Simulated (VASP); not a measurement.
# EuMg (Pm-3m) in VASP: notebook

The runs below take EuMg through single point, with PBEsol.

Everything below comes from runs of VASP 6.6.1. Logs are shortened: lines on timing, memory, paths and dates and some standing lists are left out, and cuts for length are marked.

## (1) The cell of the first run

It takes space group Pm-3m (No. 221, cubic). The conventional cell has a = 3.881 Å, b = 3.881 Å, c = 3.881 Å, α = 90.00°, β = 90.00°, γ = 90.00°. Within 4.4 Å of Eu (site symmetry m-3m) lie 8 Mg at 3.36 Å and 6 Eu at 3.88 Å. Mg (site symmetry m-3m) has 8 Eu at 3.36 Å and 6 Mg at 3.88 Å within 4.4 Å.

## (2) Single point, PBEsol, collinear spin, ferromagnetic start (29.23 Å³/atom)

Input file INCAR:

```
SYSTEM = EuMg
PREC = Accurate ; ENCUT = 520
EDIFF = 1E-6 ; ISMEAR = 0
SIGMA = 0.05 ; LREAL = .False.
LASPH = .True. ; NELM = 150
ALGO = Fast ; ISIF = 2
LWAVE = .False. ; LCHARG = .False.
ISPIN = 2 ; MAGMOM = 7.56 0
LORBIT = 11 ; LMAXMIX = 6
GGA = PS ; NBANDS = 20
```

Input file KPOINTS:

```
Automatic mesh
0
Gamma
  8 8 8
  0 0 0
```

Input file POSCAR:

```
EuMg
1.0
    3.8809718935      0.0000000000      0.0000000000
    0.0000000000      3.8809718935      0.0000000000
    0.0000000000      0.0000000000      3.8809718935
Eu Mg
1 1
Direct
    0.0000000000      0.0000000000      0.0000000000
    0.5000000000      0.5000000000      0.5000000000
```

Potentials or basis: VASP PAW PBE potentials, release 64 (Eu, Mg).

Started as:

```sh
$ cat potpaw_PBE.64/Eu/POTCAR potpaw_PBE.64/Mg/POTCAR > POTCAR
$ mpirun -np 1 vasp_std > vasp.out
```

OUTCAR:

```text
SYSTEM = EuMg
   PREC = Accurate
   ENCUT = 520
   EDIFF = 1E-6
   ISMEAR = 0
   LREAL = .False.
   LASPH = .True.
   NELM = 150
   ISIF = 2
   ISPIN = 2
   LORBIT = 11
   GGA = PS

 ion  position               nearest neighbor table
   1  0.000  0.000  0.000-   2 3.36   2 3.36   2 3.36   2 3.36   2 3.36   2 3.36   2 3.36   2 3.36

   2  0.500  0.500  0.500-   1 3.36   1 3.36   1 3.36   1 3.36   1 3.36   1 3.36   1 3.36   1 3.36

  LATTYP: Found a simple cubic cell.
 ALAT       =     3.8809718935

  Lattice vectors:

 A1 = (   3.8809718935,   0.0000000000,   0.0000000000)
 A2 = (   0.0000000000,   3.8809718935,   0.0000000000)
 A3 = (   0.0000000000,   0.0000000000,   3.8809718935)

Analysis of symmetry for initial positions (statically):
=====================================================================
 Subroutine PRICEL returns:
 Original cell was already a primitive cell.

 Routine SETGRP: Setting up the symmetry group for a
 simple cubic supercell.

 Subroutine GETGRP returns: Found 48 space group operations
 (whereof 48 operations were pure point group operations)
 out of a pool of 48 trial point group operations.

The static configuration has the point symmetry O_h .

Analysis of symmetry for dynamics (positions and initial velocities):
=====================================================================
 Subroutine PRICEL returns:
 Original cell was already a primitive cell.

 Routine SETGRP: Setting up the symmetry group for a
 simple cubic supercell.

 Subroutine GETGRP returns: Found 48 space group operations
 (whereof 48 operations were pure point group operations)
 out of a pool of 48 trial point group operations.

The dynamic configuration has the point symmetry O_h .

Analysis of structural, dynamic, and magnetic symmetry:
=====================================================================
 Subroutine PRICEL returns:
 Original cell was already a primitive cell.

 Routine SETGRP: Setting up the symmetry group for a
 simple cubic supercell.

 Subroutine GETGRP returns: Found 48 space group operations
 (whereof 48 operations were pure point group operations)
 out of a pool of 48 trial point group operations.

The overall configuration has the point symmetry O_h .

 Subroutine INISYM returns: Found 48 space group operations
 (whereof 48 operations are pure point group operations),
 and found     1 'primitive' translations

----------------------------------------------------------------------------------------

                                     Primitive cell

  volume of cell :      58.4550

  direct lattice vectors                    reciprocal lattice vectors
     3.880971893  0.000000000  0.000000000     0.257667416  0.000000000  0.000000000
     0.000000000  3.880971893  0.000000000     0.000000000  0.257667416  0.000000000
     0.000000000  0.000000000  3.880971893     0.000000000  0.000000000  0.257667416

  length of vectors
     3.880971893  3.880971893  3.880971893     0.257667416  0.257667416  0.257667416

  position of ions in fractional coordinates (direct lattice)
     0.000000000  0.000000000  0.000000000
     0.500000000  0.500000000  0.500000000

  ion indices of the primitive-cell ions
   primitive index   ion index
                 1           1
                 2           2

----------------------------------------------------------------------------------------

 KPOINTS: Automatic mesh

Automatic generation of k-mesh.
 Grid dimensions read from file:
 generate k-points for:    8    8    8

 Generating k-lattice:

  Cartesian coordinates                     Fractional coordinates (reciprocal lattice)
     0.032208427  0.000000000  0.000000000     0.125000000  0.000000000  0.000000000
     0.000000000  0.032208427  0.000000000     0.000000000  0.125000000  0.000000000
     0.000000000  0.000000000  0.032208427     0.000000000  0.000000000  0.125000000

  Length of vectors
     0.032208427  0.032208427  0.032208427

  Shift w.r.t. Gamma in fractional coordinates (k-lattice)
     0.000000000  0.000000000  0.000000000

 Subroutine IBZKPT returns following result:
 ===========================================

 Found     35 irreducible k-points:

 Following reciprocal coordinates:
            Coordinates               Weight
  0.000000  0.000000  0.000000      1.000000
  0.125000  0.000000  0.000000      6.000000
  0.250000  0.000000  0.000000      6.000000
  0.375000  0.000000  0.000000      6.000000
  0.500000  0.000000  0.000000      3.000000
  0.125000  0.125000  0.000000     12.000000
[... 16 lines left out ...]
  0.375000  0.375000  0.125000     24.000000
  0.500000  0.375000  0.125000     24.000000
 [... further k-points ...]
   k-points           NKPTS =     35   k-points in BZ     NKDIM =     35   number of bands    NBANDS=     20
   number of dos      NEDOS =    301   number of ions     NIONS =      2
   total plane-waves  NPLWV =  27000
   dimension x,y,z NGX =    30 NGY =   30 NGZ =   30
   dimension x,y,z NGXF=    60 NGYF=   60 NGZF=   60
   ions per type =               1   1
   NGX,Y,Z   is equivalent  to a cutoff of  12.85, 12.85, 12.85 a.u.
   NGXF,Y,Z  is equivalent  to a cutoff of  25.70, 25.70, 25.70 a.u.
 SYSTEM =  EuMg
   PREC   = accura    normal or accurate (medium, high low for compatibility)
   ISTART =      0    job   : 0-new  1-cont  2-samecut
   ICHARG =      2    charge: 1-file 2-atom 10-const
   ISPIN  =      2    spin polarized calculation?
   LNONCOLLINEAR =      F non collinear calculations
   LSORBIT =      F    spin-orbit coupling
   LASPH  =      T    aspherical Exc in radial PAW
   ENCUT  =  520.0 eV  38.22 Ry    6.18 a.u.   7.22  7.22  7.22*2*pi/ulx,y,z
   NELM   =    150;   NELMIN=  2; NELMDL= -5     # of ELM steps
   EDIFF  = 0.1E-05   stopping-criterion for ELM
   LREAL  =      F    real-space projection
[... 7 lines left out ...]
   TEBEG  =    0.0;   TEEND  =   0.0 temperature during run
   PSTRESS=    0.0 pullay stress
   NELECT =      19.0000    total number of electrons
   NUPDOWN=      -1.0000    fix difference up-down
   EMIN   =  10.00;   EMAX   =-10.00  energy-range for DOS
   EFERMI =   0.00;   METHOD = LEGACY
   ISMEAR =     0;   SIGMA  =   0.05  broadening in eV -4-tet -1-fermi 0-gaus
   EFERMI_NEDOS =   21; number of points for ismear=-14 and -15
   IALGO  =     68    algorithm
   IMIX   =      4    mixing-type and parameters
     AMIX     =   0.40;   BMIX     =  1.00
     AMIX_MAG =   1.60;   BMIX_MAG =  1.00
  volume/ion in A,a.u.               =      29.23       197.24
  Fermi-wavevector in a.u.,A,eV,Ry     =   1.125604  2.127083 17.238361  1.266984
  Thomas-Fermi vector in A             =   2.262282
   LORBIT       =     11    0 simple, 1 ext, 2 COOP (PROOUT), +10 PAW based schemes
   GGA     = PS    functional components
   LHFCALC =     F    Hartree Fock is set to
   AEXX    =    0.0000 exact exchange contribution
   IVDW    =     0    specifies the selected vdW correction
   LEPSILON=     F    determine dielectric tensor
   LRPA    =     F    only Hartree local field effects (RPA)
 spin polarized calculation
 RMM-DIIS sequential band-by-band and
 Gauss-broadening in eV      SIGMA  =   0.05
  energy-cutoff  :      520.00
  volume of cell :       58.45
 maximum number of plane-waves:      1600
 NGX is ok and might be reduce to    30
   NGX = 15   NGY = 15   NGZ = 15

 number of electron      19.0000002 magnetization       7.2490612

 Free energy of the ion-electron system (eV)
  ---------------------------------------------------
  ext. energy  EPLUGINS =         0.00000000
  ---------------------------------------------------
  free energy    TOTEN  =       -13.60493651 eV

  energy without entropy =      -13.60264444  energy(sigma->0) =      -13.60379048

 E-fermi :   2.4578     XC(G=0):  -9.2277

 val. band max:        2.4552383996   @ k =   0.3750   0.3750   0.2500
 cond. band min:       2.4673669531   @ k =   0.2500   0.2500   0.1250
 fundamental gap:      0.0121285534
 Fermi energy:         2.4577969210

 spin component 1

 k-point     1 :       0.0000    0.0000    0.0000
  band No.  band energies     occupation
      1     -38.8985      1.00000
      2     -17.5553      1.00000
      3     -17.5553      1.00000
      4     -17.5553      1.00000
      5      -3.0694      1.00000
      6       2.1139      1.00000
[... 12 lines left out ...]
     19       7.1596      0.00000
     20       7.1613      0.00000
[... 507 lines left out ...]
 k-point    24 :       0.5000    0.3750    0.1250
  band No.  band energies     occupation
      1     -38.8744      1.00000
      2     -17.7913      1.00000
      3     -17.7488      1.00000
      4     -17.5478      1.00000
      5      -0.0937      1.00000
      6       1.4128      1.00000
[... 12 lines left out ...]
     19       8.1452      0.00000
     20       8.7293      0.00000

 [... further k-points ...]

 spin component 2

 k-point     1 :       0.0000    0.0000    0.0000
  band No.  band energies     occupation
      1     -35.8299      1.00000
      2     -15.2732      1.00000
      3     -15.2732      1.00000
      4     -15.2732      1.00000
      5      -2.6248      1.00000
      6       3.0987      0.00000
[... 12 lines left out ...]
     19       8.2330      0.00000
     20       8.2350      0.00000
[... 507 lines left out ...]
 k-point    24 :       0.5000    0.3750    0.1250
  band No.  band energies     occupation
      1     -35.7988      1.00000
      2     -15.5672      1.00000
      3     -15.5136      1.00000
      4     -15.2611      1.00000
      5       0.2925      1.00000
      6       2.0881      1.00000
[... 12 lines left out ...]
     19       9.4865      0.00000
     20       9.8527      0.00000

 [... further k-points ...]

------------------------ aborting loop because EDIFF is reached ----------------------------------------

  FORCE on cell =-STRESS in cart. coord.  units (eV):
  Direction    XX          YY          ZZ          XY          YZ          ZX
  --------------------------------------------------------------------------------------
  -------------------------------------------------------------------------------------
  Total        0.3306911      0.3306911      0.3306911      0.0000000      0.0000000      0.0000000
  in kB        9.0638275      9.0638275      9.0638275      0.0000000      0.0000000      0.0000000
  external PRESSURE =       9.0638275 kB  Pullay stress =       0.0000000 kB

 VOLUME and BASIS-vectors are now :
 -----------------------------------------------------------------------------
  energy-cutoff  :      520.00
  volume of cell :       58.45
      direct lattice vectors                 reciprocal lattice vectors
     3.880971893  0.000000000  0.000000000     0.257667416  0.000000000  0.000000000
     0.000000000  3.880971893  0.000000000     0.000000000  0.257667416  0.000000000
     0.000000000  0.000000000  3.880971893     0.000000000  0.000000000  0.257667416

 POSITION                                       TOTAL-FORCE (eV/Angst)
 -----------------------------------------------------------------------------------
      0.00000      0.00000      0.00000         0.000000      0.000000      0.000000
      1.94049      1.94049      1.94049         0.000000      0.000000      0.000000
 -----------------------------------------------------------------------------------
    total drift:                               -0.000000     -0.000000     -0.000000

  FREE ENERGIE OF THE ION-ELECTRON SYSTEM (eV)
  ---------------------------------------------------
  free  energy   TOTEN  =       -13.6049365126 eV

  energy  without entropy=      -13.6026444380  energy(sigma->0) =      -13.60379048

 total charge

# of ion       s       p       d       f       tot
--------------------------------------------------
    1        2.069   5.687   0.380   6.588  14.724
    2        0.248   0.118   0.008   0.000   0.374
--------------------------------------------------
tot          2.316   5.805   0.388   6.588  15.098

 magnetization (x)

# of ion       s       p       d       f       tot
--------------------------------------------------
    1       -0.001  -0.087   0.132   6.580   6.625
    2       -0.007   0.011   0.003   0.000   0.008
--------------------------------------------------
tot         -0.007  -0.075   0.136   6.580   6.632
```

Run time: 5.3 min. Hardware: 1 thread of Oxide Virtual Turin-like, shared host; peak memory 0.2 GiB.

What came out:

* Free energy: -13.6049 eV
* Pressure: 0.9 GPa
* Net moment: 7.25 μB per cell
* Site moments: Eu +6.62; Mg +0.01 μB
* Valence electrons inside the program's atomic spheres: Eu 14.72; Mg 0.37

Levels at points of the mesh, in eV from the Fermi level:
Spin up:
```
           k point  band 11  band 12  band 13  band 14  band 15  band 16
(0.00, 0.00, 0.00)    -0.32    -0.29    -0.19    -0.19     4.14     4.14
(0.50, 0.00, 0.00)    -0.32    -0.23    -0.23     0.67     1.70     1.71
(0.50, 0.50, 0.00)    -0.34    -0.24    -0.22     0.40     0.40     2.42
(0.50, 0.50, 0.50)    -0.34    -0.24    -0.24    -0.24     2.07     3.84
```
Spin down:
```csv
k point,band 3,band 4,band 5,band 6,band 7,band 8,band 9,band 10
"(0.00, 0.00, 0.00)",-17.73,-17.73,-5.08,0.64,0.64,3.79,3.79,3.79
"(0.50, 0.00, 0.00)",-17.70,-17.70,-2.31,-2.21,1.65,2.41,2.41,3.63
"(0.50, 0.50, 0.00)",-18.02,-17.67,-2.31,0.49,0.63,0.63,3.29,3.29
"(0.50, 0.50, 0.50)",-17.98,-17.98,-0.79,-0.79,-0.79,1.21,4.01,4.01
```

Caveat: the PAW data sets were made with another functional, which shifts forces and pressure a little; spin-orbit coupling is left out, which moves the levels of the heavy elements; semilocal functionals describe open f shells poorly, which spoils levels, moments and volumes. The state reached can hang on the start; a lower one may exist.

## (3) Single point, PBEsol, collinear spin, ferromagnetic start (29.84 Å³/atom)

This run uses another cell than the first one, of 29.84 Å³/atom.

Input file INCAR:

```
SYSTEM = EuMg
PREC     = Accurate       ! precision mode
ENCUT    = 520            ! plane-wave cutoff, eV
EDIFF    = 1E-6           ! SCF threshold, eV
ISMEAR   = 0              ! smearing method
SIGMA    = 0.05           ! smearing width, eV
LREAL    = .FALSE.        ! projectors in reciprocal space
LASPH    = .TRUE.         ! aspherical terms in the spheres
NELM     = 150            ! most SCF steps
ALGO     = Fast           ! electronic algorithm
ISIF     = 2              ! what is computed and relaxed
LWAVE    = .FALSE.        ! write WAVECAR
LCHARG   = .TRUE.         ! write CHGCAR
ISPIN    = 2              ! spin polarisation
MAGMOM   = 7.56 0         ! initial moments
LORBIT   = 11             ! projections on sites
LMAXMIX  = 6              ! l up to which the mixer works
GGA      = PS             ! functional
LELF     = .TRUE.         ! ELF
LVHAR    = .TRUE.       
NBANDS   = 20             ! bands
```

Input file KPOINTS:

```
Automatic mesh
0
G
  8 8 8
  0 0 0
```

Input file POSCAR:

```
EuMg
1.0
    3.9077380627      0.0000000000      0.0000000000
    0.0000000000      3.9077380627      0.0000000000
    0.0000000000      0.0000000000      3.9077380627
Eu Mg
1 1
Direct
    0.0000000000      0.0000000000      0.0000000000
    0.5000000000      0.5000000000      0.5000000000
```

Potentials or basis: VASP PAW PBE potentials, release 64 (Eu, Mg).

Started as:

```sh
$ cat potpaw_PBE.64/Eu/POTCAR potpaw_PBE.64/Mg/POTCAR > POTCAR
$ mpirun -np 1 vasp_std > vasp.out
```

Run time: 3.5 min. Hardware: 1 thread of Oxide Virtual Turin-like, shared host; peak memory 0.21 GiB.

The run converged. Its results:

```yaml
Free_energy: -13.6100 eV
Pressure: 0.3 GPa
Net_moment: 7.24 μB per cell
Site_moments: Eu +6.62; Mg +0.01 μB
Valence_electrons_inside_the_program's_atomic_spheres: Eu 14.72; Mg 0.37
```

Levels at points of the mesh, in eV from the Fermi level:
Spin up:
```csv
k point,band 10,band 11,band 12,band 13,band 14,band 15,band 16,band 17
"(0.00, 0.00, 0.00)",-0.32,-0.32,-0.29,-0.16,-0.16,4.07,4.07,4.07
"(0.50, 0.00, 0.00)",-0.32,-0.32,-0.24,-0.24,0.68,1.68,1.68,4.44
"(0.50, 0.50, 0.00)",-0.35,-0.34,-0.24,-0.23,0.36,0.36,2.40,2.40
"(0.50, 0.50, 0.50)",-0.35,-0.35,-0.25,-0.25,-0.25,1.98,3.74,3.74
```
Spin down:
| k point | band 2 | band 3 | band 4 | band 5 | band 6 | band 7 | band 8 | band 9 | band 10 | band 11 |
| --- | --- | --- | --- | --- | --- | --- | --- | --- | --- | --- |
| (0.00, 0.00, 0.00) | -17.76 | -17.76 | -17.76 | -5.05 | 0.66 | 0.66 | 3.76 | 3.76 | 3.76 | 4.25 |
| (0.50, 0.00, 0.00) | -18.09 | -17.73 | -17.73 | -2.30 | -2.25 | 1.65 | 2.39 | 2.39 | 3.64 | 4.15 |
| (0.50, 0.50, 0.00) | -18.04 | -18.04 | -17.70 | -2.29 | 0.47 | 0.58 | 0.58 | 3.26 | 3.26 | 4.08 |
| (0.50, 0.50, 0.50) | -17.99 | -17.99 | -17.99 | -0.76 | -0.76 | -0.76 | 1.15 | 3.97 | 3.97 | 3.97 |

Caveat: the PAW data sets were made with another functional, which shifts forces and pressure a little; spin-orbit coupling is left out, which moves the levels of the heavy elements; semilocal functionals describe open f shells poorly, which spoils levels, moments and volumes.
